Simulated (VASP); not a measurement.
# CaTiN2 (P4/mmm) in VASP: single point with PBEsol

Aim: the single point of CaTiN2 with PBEsol.

All numbers are computed with VASP 6.6.1; they aren't measurements. Logs are shortened: lines on timing, memory, paths and dates and some standing lists are left out, and cuts for length are marked.

### Step 1. The cell of the first run

It takes space group P4/mmm (No. 123, tetragonal). The conventional cell has a = 3.224 Å, b = 3.224 Å, c = 4.450 Å, α = 90.00°, β = 90.00°, γ = 90.00°. Within 2.9 Å of Ca (site symmetry 4/mmm) lie 6 N at 2.22 to 2.28 Å. N (site symmetry 4/mmm) has 2 Ca at 2.22 Å and 4 Ti at 2.28 Å within 2.9 Å. N (site symmetry 4/mmm) has 2 Ti at 2.22 Å and 4 Ca at 2.28 Å within 2.9 Å. Ti (site symmetry 4/mmm) has 6 N at 2.22 to 2.28 Å within 2.9 Å.

### Step 2. Single point, PBEsol

The input, INCAR:

```
ALGO = Normal
EDIFF = 1E-6
ENCUT = 600
GGA = PS
GGA_COMPAT = False
ISIF = 2
ISMEAR = -1
LASPH = True
LCHARG = True
LELF = True
LREAL = False
LVHAR = True
LWAVE = False
NBANDS = 24
NELM = 120
PREC = Accurate
SIGMA = 0.5
```

The input, KPOINTS:

```
k-points
0
Gamma
  6 6 4
```

The input, POSCAR:

```
CaTiN2
1.0
    3.2244492814      0.0000000000      0.0000000000
    0.0000000000      3.2244492814      0.0000000000
    0.0000000000      0.0000000000      4.4495082959
Ca N Ti
1 2 1
Direct
    0.0000000000      0.0000000000      0.0000000000
    0.0000000000      0.0000000000      0.5000000000
    0.5000000000      0.5000000000      0.0000000000
    0.5000000000      0.5000000000      0.5000000000
```

Potentials or basis: VASP PAW PBE potentials, release 64 (Ca_sv, N, Ti_sv).

Command:

```
cat potpaw_PBE.64/Ca_sv/POTCAR potpaw_PBE.64/N/POTCAR potpaw_PBE.64/Ti_sv/POTCAR > POTCAR
mpirun -np 1 vasp_std > vasp.out
```

OUTCAR:

```text
EDIFF = 1E-6
   ENCUT = 600
   GGA = PS
   ISIF = 2
   ISMEAR = -1
   LASPH = True
   LREAL = False
   NELM = 120
   PREC = Accurate

 ion  position               nearest neighbor table
   1  0.000  0.000  0.000-   2 2.22   2 2.22   3 2.28   3 2.28   3 2.28   3 2.28
   2  0.000  0.000  0.500-   1 2.22   1 2.22   4 2.28   4 2.28   4 2.28   4 2.28
   3  0.500  0.500  0.000-   4 2.22   4 2.22   1 2.28   1 2.28   1 2.28   1 2.28
   4  0.500  0.500  0.500-   3 2.22   3 2.22   2 2.28   2 2.28   2 2.28   2 2.28

  LATTYP: Found a simple tetragonal cell.
 ALAT       =     3.2244492814
 C/A-ratio  =     1.3799281389

  Lattice vectors:

 A1 = (   3.2244492814,   0.0000000000,   0.0000000000)
 A2 = (   0.0000000000,   3.2244492814,   0.0000000000)
 A3 = (   0.0000000000,   0.0000000000,   4.4495082959)

Analysis of symmetry for initial positions (statically):
=====================================================================
 Subroutine PRICEL returns:
 Original cell was already a primitive cell.

 Routine SETGRP: Setting up the symmetry group for a
 simple tetragonal supercell.

 Subroutine GETGRP returns: Found 16 space group operations
 (whereof 16 operations were pure point group operations)
 out of a pool of 16 trial point group operations.

The static configuration has the point symmetry D_4h.

Analysis of symmetry for dynamics (positions and initial velocities):
=====================================================================
 Subroutine PRICEL returns:
 Original cell was already a primitive cell.

 Routine SETGRP: Setting up the symmetry group for a
 simple tetragonal supercell.

 Subroutine GETGRP returns: Found 16 space group operations
 (whereof 16 operations were pure point group operations)
 out of a pool of 16 trial point group operations.

The dynamic configuration has the point symmetry D_4h.

 Subroutine INISYM returns: Found 16 space group operations
 (whereof 16 operations are pure point group operations),
 and found     1 'primitive' translations

----------------------------------------------------------------------------------------

                                     Primitive cell

  volume of cell :      46.2619

  direct lattice vectors                    reciprocal lattice vectors
     3.224449281  0.000000000  0.000000000     0.310130479  0.000000000  0.000000000
     0.000000000  3.224449281  0.000000000     0.000000000  0.310130479  0.000000000
     0.000000000  0.000000000  4.449508296     0.000000000  0.000000000  0.224743934

  length of vectors
     3.224449281  3.224449281  4.449508296     0.310130479  0.310130479  0.224743934

  position of ions in fractional coordinates (direct lattice)
     0.000000000  0.000000000  0.000000000
     0.000000000  0.000000000  0.500000000
     0.500000000  0.500000000  0.000000000
     0.500000000  0.500000000  0.500000000

  ion indices of the primitive-cell ions
   primitive index   ion index
                 1           1
                 2           2
                 3           3
                 4           4

----------------------------------------------------------------------------------------

 KPOINTS: k-points

Automatic generation of k-mesh.
 Grid dimensions read from file:
 generate k-points for:    6    6    4

 Generating k-lattice:

  Cartesian coordinates                     Fractional coordinates (reciprocal lattice)
     0.051688413  0.000000000  0.000000000     0.166666667  0.000000000  0.000000000
     0.000000000  0.051688413  0.000000000     0.000000000  0.166666667  0.000000000
     0.000000000  0.000000000  0.056185984     0.000000000  0.000000000  0.250000000

  Length of vectors
     0.051688413  0.051688413  0.056185984

  Shift w.r.t. Gamma in fractional coordinates (k-lattice)
     0.000000000  0.000000000  0.000000000

 Subroutine IBZKPT returns following result:
 ===========================================

 Found     30 irreducible k-points:

 Following reciprocal coordinates:
            Coordinates               Weight
  0.000000  0.000000  0.000000      1.000000
  0.166667  0.000000  0.000000      4.000000
  0.333333  0.000000  0.000000      4.000000
  0.500000  0.000000  0.000000      2.000000
  0.166667  0.166667  0.000000      4.000000
  0.333333  0.166667  0.000000      8.000000
[... 16 lines left out ...]
  0.333333  0.000000  0.500000      4.000000
  0.500000  0.000000  0.500000      2.000000
 [... further k-points ...]
   k-points           NKPTS =     30   k-points in BZ     NKDIM =     30   number of bands    NBANDS=     24
   number of dos      NEDOS =    301   number of ions     NIONS =      4
   total plane-waves  NPLWV =  28224
   dimension x,y,z NGX =    28 NGY =   28 NGZ =   36
   dimension x,y,z NGXF=    56 NGYF=   56 NGZF=   72
   ions per type =               1   2   1
   NGX,Y,Z   is equivalent  to a cutoff of  14.44, 14.44, 13.45 a.u.
   NGXF,Y,Z  is equivalent  to a cutoff of  28.87, 28.87, 26.90 a.u.
 SYSTEM =  unknown system
   PREC   = accura    normal or accurate (medium, high low for compatibility)
   ISTART =      0    job   : 0-new  1-cont  2-samecut
   ICHARG =      2    charge: 1-file 2-atom 10-const
   ISPIN  =      1    spin polarized calculation?
   LNONCOLLINEAR =      F non collinear calculations
   LSORBIT =      F    spin-orbit coupling
   LASPH  =      T    aspherical Exc in radial PAW
   ENCUT  =  600.0 eV  44.10 Ry    6.64 a.u.   6.44  6.44  8.89*2*pi/ulx,y,z
   NELM   =    120;   NELMIN=  2; NELMDL= -5     # of ELM steps
   EDIFF  = 0.1E-05   stopping-criterion for ELM
   LREAL  =      F    real-space projection
   EDIFFG = 0.1E-04   stopping-criterion for IOM
   NSW    =      0    number of steps for IOM
   IBRION =     -1    ionic relax: 0-MD 1-quasi-New 2-CG
   NFREE  =      0    steps in history (QN), initial steepest desc. (CG)
   ISIF   =      2    stress and relaxation
   ISYM   =      2    0-nonsym 1-usesym 2-fastsym
   POTIM  = 0.5000    time-step for ionic-motion
   TEBEG  =    0.0;   TEEND  =   0.0 temperature during run
   PSTRESS=    0.0 pullay stress
   NELECT =      32.0000    total number of electrons
   NUPDOWN=      -1.0000    fix difference up-down
   EMIN   =  10.00;   EMAX   =-10.00  energy-range for DOS
   EFERMI =   0.00;   METHOD = LEGACY
   ISMEAR =    -1;   SIGMA  =   0.50  broadening in eV -4-tet -1-fermi 0-gaus
   EFERMI_NEDOS =   21; number of points for ismear=-14 and -15
   IALGO  =     38    algorithm
   IMIX   =      4    mixing-type and parameters
     AMIX     =   0.40;   BMIX     =  1.00
     AMIX_MAG =   1.60;   BMIX_MAG =  1.00
  volume/ion in A,a.u.               =      11.57        78.05
  Fermi-wavevector in a.u.,A,eV,Ry     =   1.447828  2.735999 28.520632  2.096207
  Thomas-Fermi vector in A             =   2.565739
   LORBIT       =      0    0 simple, 1 ext, 2 COOP (PROOUT), +10 PAW based schemes
   GGA     = PS    functional components
   LHFCALC =     F    Hartree Fock is set to
   AEXX    =    0.0000 exact exchange contribution
   IVDW    =     0    specifies the selected vdW correction
   LEPSILON=     F    determine dielectric tensor
   LRPA    =     F    only Hartree local field effects (RPA)
 non-spin polarized calculation
  energy-cutoff  :      600.00
  volume of cell :       46.26
 maximum number of plane-waves:      1562
 NGX is ok and might be reduce to    28
   NGX = 13   NGY = 13   NGZ = 17

 number of electron      32.0000001 magnetization

 Free energy of the ion-electron system (eV)
  ---------------------------------------------------
  ext. energy  EPLUGINS =         0.00000000
  ---------------------------------------------------
  free energy    TOTEN  =       -32.59434040 eV

  energy without entropy =      -31.38629065  energy(sigma->0) =      -31.99031553

 E-fermi :   6.2413     XC(G=0): -12.0084

 val. band max:        6.2029979696   @ k =   0.3333   0.3333   0.0000
 cond. band min:       6.2536936058   @ k =   0.0000   0.0000   0.0000
 fundamental gap:      0.0506956362
 Fermi energy:         6.2413188707

 k-point     1 :       0.0000    0.0000    0.0000
  band No.  band energies     occupation
      1     -50.8539      2.00000
      2     -30.9813      2.00000
      3     -27.1365      2.00000
      4     -27.1365      2.00000
      5     -27.1054      2.00000
      6     -12.4994      2.00000
[... 16 lines left out ...]
     23      11.6779      0.00004
     24      14.0357      0.00000

 k-point     2 :       0.1667    0.0000    0.0000
  band No.  band energies     occupation
      1     -50.8508      2.00000
      2     -30.9630      2.00000
      3     -27.1735      2.00000
      4     -27.1318      2.00000
      5     -27.1016      2.00000
      6     -12.4799      2.00000
[... 16 lines left out ...]
     23      12.5150      0.00001
     24      13.5638      0.00000

 k-point     3 :       0.3333    0.0000    0.0000
  band No.  band energies     occupation
      1     -50.8447      2.00000
      2     -30.9259      2.00000
      3     -27.2466      2.00000
      4     -27.1225      2.00000
      5     -27.0939      2.00000
      6     -12.8952      2.00000
[... 16 lines left out ...]
     23      12.9199      0.00000
     24      13.8267      0.00000

 k-point     4 :       0.5000    0.0000    0.0000
  band No.  band energies     occupation
      1     -50.8416      2.00000
      2     -30.9072      2.00000
      3     -27.2828      2.00000
      4     -27.1178      2.00000
      5     -27.0900      2.00000
      6     -13.1287      2.00000
[... 16 lines left out ...]
     23      13.7270      0.00000
     24      13.7464      0.00000

 k-point     5 :       0.1667    0.1667    0.0000
  band No.  band energies     occupation
      1     -50.8478      2.00000
      2     -30.9447      2.00000
      3     -27.1699      2.00000
      4     -27.1668      2.00000
      5     -27.0979      2.00000
      6     -12.4598      2.00000
[... 451 lines left out ...]
 k-point    22 :       0.1667    0.0000    0.5000
  band No.  band energies     occupation
      1     -50.8506      2.00000
      2     -30.9629      2.00000
      3     -27.1746      2.00000
      4     -27.1313      2.00000
      5     -27.1031      2.00000
      6     -12.8469      2.00000
[... 16 lines left out ...]
     23      14.2151      0.00000
     24      14.5669      0.00000

 k-point    23 :       0.3333    0.0000    0.5000
  band No.  band energies     occupation
      1     -50.8445      2.00000
      2     -30.9218      2.00000
      3     -27.2510      2.00000
      4     -27.1220      2.00000
      5     -27.1011      2.00000
      6     -12.8478      2.00000
[... 16 lines left out ...]
     23      13.6677      0.00000
     24      14.6084      0.00000

 k-point    24 :       0.5000    0.0000    0.5000
  band No.  band energies     occupation
      1     -50.8414      2.00000
      2     -30.9010      2.00000
      3     -27.2888      2.00000
      4     -27.1174      2.00000
      5     -27.1002      2.00000
      6     -13.0724      2.00000
[... 16 lines left out ...]
     23      14.3168      0.00000
     24      14.5278      0.00000

 [... further k-points ...]
[... 5 lines left out ...]
  --------------------------------------------------------------------------------------
  -------------------------------------------------------------------------------------
  Total       -0.5640543     -0.5640543      0.3249666      0.0000000     -0.0000000      0.0000000
  in kB      -19.5347724    -19.5347724     11.2544981      0.0000000     -0.0000000      0.0000000
  external PRESSURE =      -9.2716822 kB  Pullay stress =       0.0000000 kB

 VOLUME and BASIS-vectors are now :
 -----------------------------------------------------------------------------
  energy-cutoff  :      600.00
  volume of cell :       46.26
      direct lattice vectors                 reciprocal lattice vectors
     3.224449281  0.000000000  0.000000000     0.310130479  0.000000000  0.000000000
     0.000000000  3.224449281  0.000000000     0.000000000  0.310130479  0.000000000
     0.000000000  0.000000000  4.449508296     0.000000000  0.000000000  0.224743934

 POSITION                                       TOTAL-FORCE (eV/Angst)
 -----------------------------------------------------------------------------------
      0.00000      0.00000      0.00000         0.000000      0.000000      0.000000
      0.00000      0.00000      2.22475         0.000000      0.000000      0.000000
      1.61222      1.61222      0.00000         0.000000      0.000000      0.000000
      1.61222      1.61222      2.22475         0.000000      0.000000      0.000000
 -----------------------------------------------------------------------------------
    total drift:                                0.000000      0.000000      0.000000

  FREE ENERGIE OF THE ION-ELECTRON SYSTEM (eV)
  ---------------------------------------------------
  free  energy   TOTEN  =       -32.5943404044 eV

  energy  without entropy=      -31.3862906466  energy(sigma->0) =      -31.99031553
```

Run time: 57 s. Hardware: 1 thread of Intel Xeon 8481C, shared host; peak memory 0.2 GiB.

Results:

* Free energy: -32.5943 eV
* Pressure: -0.9 GPa
* Band gap on the k mesh: zero (bands 16 and 17 overlap by 0.79 eV)

Caveat: so wide a smearing shifts energies and pressures; the PAW data sets were made with another functional, which shifts forces and pressure a little.

The gap in the log of VASP goes by the Fermi energy; the results here count the filled bands.